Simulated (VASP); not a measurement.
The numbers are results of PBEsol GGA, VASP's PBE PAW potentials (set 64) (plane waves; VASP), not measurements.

A VASP calculation is set up with these files.

### POSCAR
```
Al3V
1
   -1.8061321633     1.8679436512     4.0927467090
    1.9297551392    -1.8679436512     4.1487850185
    1.8061321633     1.8679436512    -4.0927467090
Al V
3 1
Direct
  0.5000000000   0.5000000000   0.0000000000
  0.7500000000   0.2500000000   0.5000000000
  0.2500000000   0.7500000000   0.5000000000
  0.0000000000   0.0000000000   0.0000000000
```

**INCAR**
```
ISIF = 2
EDIFFG = -0.01   # ionic stop
LCHARG = .FALSE.
LREAL = .FALSE.
LASPH = .TRUE.
GGA = PS   # PBEsol
LWAVE = .FALSE.
PREC = Accurate
NELM = 100
SIGMA = 0.1
ENCUT = 480   # plane-wave cut-off (eV)
IBRION = 2   # conjugate gradients
EDIFF = 1E-7   # SCF stop (eV)
ALGO = Normal
ISMEAR = 1
NSW = 30   # most ionic steps
SYSTEM = Al3V
LMAXMIX = 4
```

### KPOINTS
```
Automatic mesh
0
Gamma
10 10 10
0 0 0
```

POTCAR, in this order: Al V_sv (PBE.64 set). Program: vasp_std.

Question: What does the run give for the energy per atom (σ→0), band gap (on the k-mesh)?

Answer: 
```
Item                                                        Result
------------------------  ----------------------------------------
energy per atom (σ→0)                               -5.753 eV/atom
band gap (on the k-mesh)  none (metal, semimetal or under 0.01 eV)
```

File OSZICAR:
```
...
   2 F= -.23013579E+02 E0= -.23013616E+02  d E =-.856677E-03
       N       E                     dE             d eps       ncg     rms          rms(c)
DAV:   1    -0.230136440138E+02   -0.64562E-04   -0.13923E-03  8838   0.194E-01    0.111E-02
DAV:   2    -0.230136414381E+02    0.25757E-05   -0.36469E-05 11113   0.417E-02    0.713E-03
DAV:   3    -0.230136405899E+02    0.84817E-06   -0.10059E-05 10407   0.212E-02    0.651E-03
DAV:   4    -0.230136401180E+02    0.47194E-06   -0.44719E-06 10816   0.155E-02    0.192E-03
DAV:   5    -0.230136401280E+02   -0.10029E-07   -0.12249E-07  5399   0.300E-03
   3 F= -.23013640E+02 E0= -.23013678E+02  d E =-.917326E-03
```

The structure comes from a computed database's Al3V entry (I4/mmm); how it stands against other phases isn't given here. This cell was strained or had an atom moved on purpose. Symmetry was kept, so distortions that lower it aren't found. The run is not spin-polarised, so no magnetic state was tried.
